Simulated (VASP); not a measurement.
Calculation: PBE GGA with D3 dispersion (Becke-Johnson damping), VASP's PBE PAW potentials (set 64) (plane waves; VASP).

A VASP calculation is set up with these files.

### INCAR
```
SYSTEM  =  MoS2 on Ag
PREC  =  Normal; ENCUT  =  350; LREAL  =  Auto
LASPH  =  .True.; SYMPREC  =  1E-4
EDIFF  =  1E-6; NELM  =  100; NELMIN  =  4
ALGO  =  Normal; LMAXMIX  =  4
ISMEAR  =  1; SIGMA  =  0.1
GGA  =  PE; IVDW  =  12
LWAVE  =  .False.; LCHARG  =  .False.; LORBIT  =  11
LVHAR  =  .True.
DIPOL  =  0.5 0.5 0.5
LDIPOL  =  .True.; IDIPOL  =  3
```

POSCAR:
```
MoS2 on Ag
1
    8.3605740000     0.0000000000     0.0000000000
   -4.1802870000     7.2404690000     0.0000000000
    0.0000000000     0.0000000000    28.1574880000
Ag Mo S
36 7 14
Direct
  0.0000000000   0.0000000000   0.2648572122
  0.2225560543   0.1113312019   0.3513920727
  0.1106069952   0.2221279448   0.4365359374
  0.0000000000   0.0000000000   0.5221464616
  0.0001610086   0.3334955172   0.2642182128
  0.2228033752   0.4446567968   0.3519000305
  0.1114428753   0.5561387167   0.4381898631
  0.9981996628   0.3347711380   0.5230804500
  0.9997508085   0.6662132378   0.2642493893
  0.2218534216   0.7771966248   0.3519000305
  0.1115209495   0.8893930048   0.4365359374
  0.0000863080   0.6694508201   0.5232624013
  0.3333345086   0.9998389914   0.2642182128
  0.5550789057   0.1109410808   0.3517196464
  0.4437767325   0.2221371748   0.4363891803
  0.3365714752   0.0018003372   0.5230804500
  0.3337867622   0.3335375707   0.2642493893
  0.5558631751   0.4449210943   0.3517196464
  0.4438612833   0.5553051587   0.4381898631
  0.3305491799   0.3306354878   0.5232624013
  0.3333330000   0.6666670000   0.2638674133
  0.5553432032   0.7781465784   0.3519000305
  0.4446948413   0.8885571247   0.4381898631
  0.3333330000   0.6666670000   0.5248626851
  0.6664624293   0.0002491915   0.2642493893
  0.8886687981   0.1112248524   0.3513920727
  0.7778628252   0.2216395578   0.4363891803
  0.6693645122   0.9999136920   0.5232624013
  0.6666670000   0.3333330000   0.2643104181
  0.8890589192   0.4441368249   0.3517196464
  0.7783604422   0.5562232675   0.4363891803
  0.6666670000   0.3333330000   0.5210447055
  0.6665044828   0.6666654914   0.2642182128
  0.8887751476   0.7774439457   0.3513920727
  0.7778720552   0.8884790505   0.4365359374
  0.6652288620   0.6634285248   0.5230804500
  0.2377796726   0.0473259462   0.6741657642
  0.3814241266   0.4757178095   0.6743774547
  0.5242821905   0.9057063170   0.6743774547
  0.6666670000   0.3333330000   0.6738916476
  0.8095462736   0.7622203274   0.6741657642
  0.9526740538   0.1904537264   0.6741657642
  0.0942936830   0.6185758734   0.6743774547
  0.1902157070   0.2374943211   0.7301135498
  0.1915570442   0.2384314055   0.6180469394
  0.3333330000   0.6666670000   0.7301060814
  0.3333330000   0.6666670000   0.6187051773
  0.4764326026   0.0964243153   0.7300304627
  0.4745325456   0.0934785312   0.6179307114
  0.6199917127   0.5235673974   0.7300304627
  0.6189459856   0.5254674544   0.6179307114
  0.7625056789   0.9527213859   0.7301135498
  0.7615685945   0.9531256386   0.6180469394
  0.9035756847   0.3800082873   0.7300304627
  0.9065214688   0.3810540144   0.6179307114
  0.0472786141   0.8097842930   0.7301135498
  0.0468743614   0.8084429558   0.6180469394
```

KPOINTS:
```
Automatic mesh
0
Gamma
4 4 1
0 0 0
```

POTCAR, in this order: Ag Mo S (PBE.64 set). Program: vasp_std. Read from the step before: WAVECAR.

What VASP printed:

File OSZICAR:
```
       N       E                     dE             d eps       ncg     rms          rms(c)
DAV:   1    -0.242755798162E+03   -0.24276E+03   -0.50171E-03  3630   0.500E-01    0.286E-01
DAV:   2    -0.242900203327E+03   -0.14441E+00   -0.23505E-01  3701   0.366E+00    0.153E+00
DAV:   3    -0.242752246601E+03    0.14796E+00   -0.12810E-01  3582   0.314E+00    0.168E-01
DAV:   4    -0.242751618238E+03    0.62836E-03   -0.26254E-03  2831   0.182E-01    0.814E-02
DAV:   5    -0.242751504087E+03    0.11415E-03   -0.50736E-04  2823   0.587E-02    0.507E-02
DAV:   6    -0.242751450502E+03    0.53585E-04   -0.76487E-05  2911   0.319E-02    0.228E-02
DAV:   7    -0.242751436278E+03    0.14224E-04   -0.29384E-05  2760   0.237E-02    0.620E-03
DAV:   8    -0.242751438871E+03   -0.25929E-05   -0.23422E-05  2582   0.101E-02    0.104E-02
DAV:   9    -0.242751438915E+03   -0.43481E-07   -0.39767E-07  1400   0.147E-03
   1 F= -.27004062E+03 E0= -.27004367E+03  d E =0.912977E-02
```

OUTCAR:
```
------------------------ aborting loop because EDIFF is reached ----------------------------------------
 Edisp (eV)  -27.28919
  FORCE on cell =-STRESS in cart. coord.  units (eV):
  Direction    XX          YY          ZZ          XY          YZ          ZX
  --------------------------------------------------------------------------------------
  Total      19.55184    19.55183   -12.90416     0.00000     0.00000     0.00000
  in kB      18.37814    18.37813   -12.12952     0.00000     0.00000     0.00000
  external pressure =        8.21 kB  Pullay stress =        0.00 kB
  volume of cell :     1704.50
      direct lattice vectors                 reciprocal lattice vectors
     8.360574000  0.000000000  0.000000000     0.119609012  0.069056300  0.000000000
    -4.180287000  7.240469000  0.000000000     0.000000000  0.138112600  0.000000000
     0.000000000  0.000000000 28.157488000     0.000000000  0.000000000  0.035514532
 POSITION                                       TOTAL-FORCE (eV/Angst)
 -----------------------------------------------------------------------------------
      0.00000      0.00000      7.45771         0.000000     -0.000000      0.007302
      1.39530      0.80609      9.89432        -0.016041     -0.019114     -0.041838
     -0.00382      1.60831     12.29176         0.005801      0.015265      0.064416
      0.00000      0.00000     14.70233         0.000000     -0.000000     -0.074997
     -1.39276      2.41466      7.43972         0.009751      0.005700      0.081257
      0.00397      3.21952      9.90862        -0.008253      0.006139     -0.027816
     -1.39309      4.02671     12.33833         0.012382      0.004375     -0.017504
      6.94608      2.42390     14.72863         0.030553      0.032165     -0.024526
      5.57353      4.82370      7.44060         0.008332      0.003244      0.078195
     -1.39408      5.62727      9.90862         0.009443      0.004077     -0.027816
     -2.78554      6.43962     12.29176         0.010319     -0.012656      0.064416
     -2.79777      4.84714     14.73375         0.031245      0.031802     -0.041352
     -1.39275      7.23930      7.43972         0.000061     -0.011295      0.081257
      4.17701      0.80327      9.90354         0.007849     -0.021410     -0.023709
      2.78163      1.60838     12.28762        -0.004559     -0.015685      0.050265
      2.80640      0.01304     14.72863         0.012579     -0.042543     -0.024526
      1.39637      2.41497      7.44060        -0.006975      0.005594      0.078195
      2.78744      3.22144      9.90354        -0.022466      0.003908     -0.023709
      1.38960      4.02067     12.33833        -0.009980      0.008535     -0.017504
      1.38143      2.39396     14.73375        -0.043164      0.011158     -0.041352
     -0.00000      4.82698      7.42984         0.000000     -0.000000      0.109899
      1.39011      5.63415      9.90862        -0.001190     -0.010217     -0.027816
      0.00348      6.43357     12.33833        -0.002402     -0.012911     -0.017504
     -0.00000      4.82698     14.77881         0.000000     -0.000000     -0.031553
      5.57097      0.00180      7.44060        -0.001357     -0.008838      0.078195
      6.96483      0.80532      9.89432         0.024574     -0.004335     -0.041838
      5.57686      1.60477     12.28762         0.015863      0.003894      0.050265
      1.41635      7.23984     14.73375         0.011919     -0.042960     -0.041352
      4.18029      2.41349      7.44232        -0.000000     -0.000000      0.083871
      5.57642      3.21576      9.90354         0.014617      0.017502     -0.023709
      4.18237      4.02732     12.28762        -0.011304      0.011791      0.050265
      4.18029      2.41349     14.67131        -0.000000     -0.000000     -0.021624
      2.78551      4.82697      7.43972        -0.009812      0.005595      0.081257
      4.18073      5.62906      9.89432        -0.008533      0.023449     -0.041838
      2.78936      6.43301     12.29176        -0.016120     -0.002608      0.064416
      2.78837      4.80353     14.72863        -0.043133      0.010377     -0.024526
      1.79014      0.34266     18.98281        -0.006172     -0.011256      0.030622
      1.20029      3.44442     18.98878        -0.022873      0.068073      0.026700
      0.59719      6.55774     18.98878        -0.047517     -0.053845      0.026700
      4.18029      2.41349     18.97510         0.000000     -0.000000     -0.048395
      3.58197      5.51883     18.98281        -0.006662      0.010973      0.030622
      7.16875      1.37897     18.98281         0.012834      0.000283      0.030622
     -1.79748      4.47878     18.98878         0.070390     -0.014228      0.026700
      0.59752      1.71957     20.55816         0.006105      0.027518     -0.125387
      0.60482      1.72636     17.40265         0.020307     -0.013917      0.057205
     -0.00000      4.82698     20.55795         0.000000     -0.000000     -0.131082
     -0.00000      4.82698     17.42118         0.000000     -0.000000      0.057606
      3.58017      0.69816     20.55582         0.001019     -0.020820     -0.148096
      3.57660      0.67683     17.39938        -0.005622      0.020731      0.077894
      2.99482      3.79087     20.55582        -0.018540      0.009528     -0.148096
      2.97814      3.80463     17.39938         0.020765     -0.005496      0.077894
      2.39234      6.89815     20.55816        -0.026884     -0.008472     -0.125387
      2.38281      6.90108     17.40265         0.001899      0.024545      0.057205
      5.96587      2.75144     20.55582         0.017521      0.011292     -0.148096
      5.98612      2.75901     17.39938        -0.015142     -0.015235      0.077894
     -2.98985      5.86322     20.55816         0.020779     -0.019046     -0.125387
     -2.98763      5.85351     17.40265        -0.022206     -0.010627      0.057205
 -----------------------------------------------------------------------------------
    total drift:                                0.004558     -0.002415     -0.128066
  FREE ENERGIE OF THE ION-ELECTRON SYSTEM (eV)
  ---------------------------------------------------
  free  energy   TOTEN  =      -270.0406244178 eV

  energy  without entropy=     -270.0497541908  energy(sigma->0) =     -270.04366768

 total charge

# of ion       s       p       d       tot
------------------------------------------
    1        0.445   0.256   9.170   9.871
    2        0.437   0.325   9.167   9.929
    3        0.437   0.331   9.168   9.937
    4        0.446   0.268   9.181   9.895
    5        0.444   0.253   9.171   9.868
    6        0.436   0.320   9.167   9.923
    7        0.435   0.329   9.168   9.932
    8        0.442   0.280   9.175   9.896
    9        0.444   0.253   9.171   9.868
   10        0.436   0.320   9.167   9.923
   11        0.437   0.331   9.168   9.937
   12        0.441   0.279   9.175   9.895
   13        0.444   0.253   9.171   9.868
   14        0.436   0.323   9.168   9.926
   15        0.439   0.331   9.168   9.938
   16        0.442   0.280   9.175   9.896
   17        0.444   0.253   9.171   9.868
   18        0.436   0.323   9.168   9.926
   19        0.435   0.329   9.168   9.932
   20        0.441   0.279   9.175   9.895
   21        0.444   0.251   9.172   9.866
   22        0.436   0.320   9.167   9.923
   23        0.435   0.329   9.168   9.932
   24        0.440   0.304   9.159   9.903
   25        0.444   0.253   9.171   9.868
   26        0.437   0.325   9.167   9.929
...
```
(Selected blocks of OUTCAR.)

This is a single-point run at fixed geometry, and its electronic loop converged. The geometry is not fully relaxed: forces of up to 0.15 eV/Å remain.

The cell is a stack of two materials on one in-plane lattice, with the silver compressed in-plane to fit the MoS2.
